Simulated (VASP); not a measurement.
Level of theory: PBEsol GGA, VASP's PBE PAW potentials (set 64) (plane waves; VASP 6.6.1). Each cell was relaxed at this level.

The CuNi and MgAl cells are hypothetical ordered structures.

**Question.** Which of these has an unstable (imaginary) mode at Γ?
A) CuNi, Cmmm (65)
B) MgAl, P-6m2 (187)
C) NiAl, Pm-3m (221)
D) TiC, Fm-3m (225)

**Answer.** A, CuNi, Cmmm (65). Its optical Γ-point modes are 69i, 181, 291 cm⁻¹. Its run started spin-polarised and ended without a moment.
